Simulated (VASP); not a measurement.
VASP runs on SnC (a trial cell in the CsCl structure, space group Pm-3m) share one base input (PBE GGA, plane waves, VASP's PBE PAW potentials (set 64)) and change the settings named in each case.

### INCAR
```
SYSTEM = SnC
PREC = Accurate; ENCUT = 520; LREAL = .FALSE.
LASPH = .TRUE.
EDIFF = 1E-6; NELM = 100; ALGO = Normal
LMAXMIX = 4
ISMEAR = 0; SIGMA = 0.05
GGA = PE
ISIF = 2
LWAVE = .FALSE.; LCHARG = .FALSE.
```

**POSCAR**
```
SnC
1
    3.0793470000     0.0000000000     0.0000000000
    0.0000000000     3.0793470000     0.0000000000
    0.0000000000     0.0000000000     3.0793470000
Sn C
1 1
Direct
  0.0000000000   0.0000000000   0.0000000000
  0.5000000000   0.5000000000   0.5000000000
```

KPOINTS:
```
Automatic mesh
0
Gamma
8 8 8
0 0 0
```

POTCAR, in this order: Sn_d C (PBE.64 set). Program: vasp_std.

```
change        E(σ→0) (eV/atom)  pressure (GPa)  −TS (eV)  electronic steps
------------  ----------------  --------------  --------  ----------------
base run               -4.4389            3.08   -0.0010                11
EDIFF = 1E-2           -4.4391            3.78   -0.0007                 8
EDIFF = 1E-3           -4.4389            4.08   -0.0010                 9
EDIFF = 1E-4           -4.4389            3.15   -0.0010                10
EDIFF = 1E-5           -4.4389            3.08   -0.0010                11
EDIFF = 1E-8           -4.4389            3.12   -0.0010                14
```

The structure was generated: SnC was put into the CsCl type (Pm-3m), which need not be its known phase. The cell was not relaxed at this level. VASP warned that the highest band is occupied, so more bands are needed.
